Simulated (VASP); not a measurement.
VASP runs on Nb2O5 (space group C2/m) share one base input (PBEsol GGA, plane waves, VASP's PBE PAW potentials (set 64)) and change the settings named in each case.

**KPOINTS**
```
Automatic mesh
0
Gamma
5 5 4
0 0 0
```

**POSCAR**
```
Nb2O5
6.5362640
  1.0000000000  -0.2966613650   0.0000000000
  1.0000000000   0.2966613650   0.0000000000
 -0.0090476762   0.0000000000   0.6178269421
Nb O
2 5
Cartesian
  1.6985281087  -0.0000000000   0.5757776404
  0.2924242152   0.0000000000   0.0420493017
  1.6975375771  -0.0000000000   0.2992568360
  0.2934147467  -0.0000000000   0.3185701062
  0.0000000000   0.0000000000   0.0000000000
  1.3701508711  -0.0000000000   0.0033548003
  0.6208014527  -0.0000000000   0.6144721418
```

### INCAR
```
ALGO = Normal
EDIFF = 1E-6
ENCUT = 400
GGA = PS
ISIF = 2
ISMEAR = -1
LASPH = .TRUE.
LCHARG = .FALSE.
LMAXMIX = 4
LREAL = .FALSE.
LWAVE = .FALSE.
NELM = 100
PREC = Accurate
SIGMA = 0.05
SYSTEM = Nb2O5
```

POTCAR, in this order: Nb_sv O (PBE.64 set). Program: vasp_std.

```csv
change,E(σ→0) (eV/atom),pressure (GPa),largest force (eV/Å)
base run,-9.5438,-14.67,0.839
"GGA removed, POTCAR Nb_sv O (LDA.64 set)",-9.9653,-17.92,0.819
"GGA_COMPAT = .FALSE., LNONCOLLINEAR = .TRUE., LSORBIT = .TRUE., MAGMOM = 0.0 0.0 0.0 0.0 0.0 0.0 0.0 0.0 0.0 0.0 0.0 0.0 0.0 0.0 0.0 0.0 0.0 0.0 0.0 0.0 0.0, program vasp_ncl",-9.5665,-14.67,0.842
KPOINTS 2×2×2 Γ-centred mesh,-9.5112,-14.68,1.420
"LDAU = .TRUE., LDAUJ = 0 0, LDAUL = 2 -1, LDAUTYPE = 2, LDAUU = 7.0 0",-8.0608,-7.35,1.506
```
 Energies of different potentials or functionals have different zeros.  At 400 eV the pressure can carry a Pulay error.

Left out are runs that ran out of time, are held back, or changed the cell or the kind of run, fixed moments of cells without a moment, rows past the twelfth, gaps on odd meshes, pressures of charged cells and columns that move by less than the noise.

The structure comes from a computed database's Nb2O5 entry; how it stands against other phases isn't given here. The cell was not relaxed at this level, forces remain on its atoms, its lattice was scaled by up to 2.5 %.
